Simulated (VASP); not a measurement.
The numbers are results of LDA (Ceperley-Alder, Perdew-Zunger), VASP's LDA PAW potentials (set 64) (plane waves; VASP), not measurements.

A VASP calculation is set up with these files.

### INCAR
```
ALGO=Normal
EDIFF=1E-8
EDIFFG=-0.001
ENCUT=400
IBRION=1
ISIF=2
ISMEAR=1
ISPIN=2
LASPH=.TRUE.
LCHARG=.FALSE.
LMAXMIX=4
LORBIT=10
LREAL=.FALSE.
LWAVE=.FALSE.
MAGMOM=2*1.8 2*-0.1
NELM=100
NSW=30
PREC=Accurate
SIGMA=0.1
SYSTEM=MnAs
```

KPOINTS:
```
K-points
0
Gamma
 9 9 5
```

**POSCAR**
```
MnAs
1.0
  1.7398778513  -3.0135564324   0.0000000000
  1.7398778513   3.0135564324   0.0000000000
  0.0000000000   0.0000000000   5.2488348954
Mn As
2 2
Direct
  0.0000000000   0.0000000000   0.5000000000
  0.0000000000   0.0000000000   0.0000000000
  0.3333330000   0.6666670000   0.2500000000
  0.6666670000   0.3333330000   0.7500000000
```

POTCAR, in this order: Mn_pv As (LDA.64 set). Program: vasp_std.

### Question
Predict the energy per atom (σ→0), cell moment, band gap (on the k-mesh).

### Answer

* **energy per atom (σ→0)**: -7931 meV/atom
* **cell moment**: 3.58 μB
* **band gap (on the k-mesh)**: none (metal, semimetal or under 0.01 eV)

**OSZICAR**
```
...
DAV:  12    -0.317227410766E+02    0.78838E-04   -0.21175E-04  3824   0.109E-01    0.354E-02
DAV:  13    -0.317227422345E+02   -0.11578E-05   -0.22365E-05  4000   0.347E-02    0.156E-02
DAV:  14    -0.317227423027E+02   -0.68222E-07   -0.26292E-06  3736   0.153E-02    0.517E-03
DAV:  15    -0.317227419326E+02    0.37012E-06   -0.29994E-07  3856   0.465E-03    0.251E-03
DAV:  16    -0.317227418231E+02    0.10945E-06   -0.20592E-07  3992   0.297E-03    0.520E-04
DAV:  17    -0.317227418373E+02   -0.14205E-07   -0.14816E-08  2096   0.916E-04    0.262E-04
DAV:  18    -0.317227418315E+02    0.58617E-08   -0.12220E-09  1768   0.265E-04
   1 F= -.31722742E+02 E0= -.31724144E+02  d E =-.317227E+02  mag=     3.5809
```

The compound is MnAs in the NiAs type structure. It was relaxed first, which changed the volume by -19 %. The state is ferromagnetic with a low moment, about 1.8 μB per Mn; real ferromagnetic MnAs has a larger cell and a much larger moment. No other magnetic order or high-moment start is compared here, so this need not be the LDA ground state. The start is the result of an earlier pass.
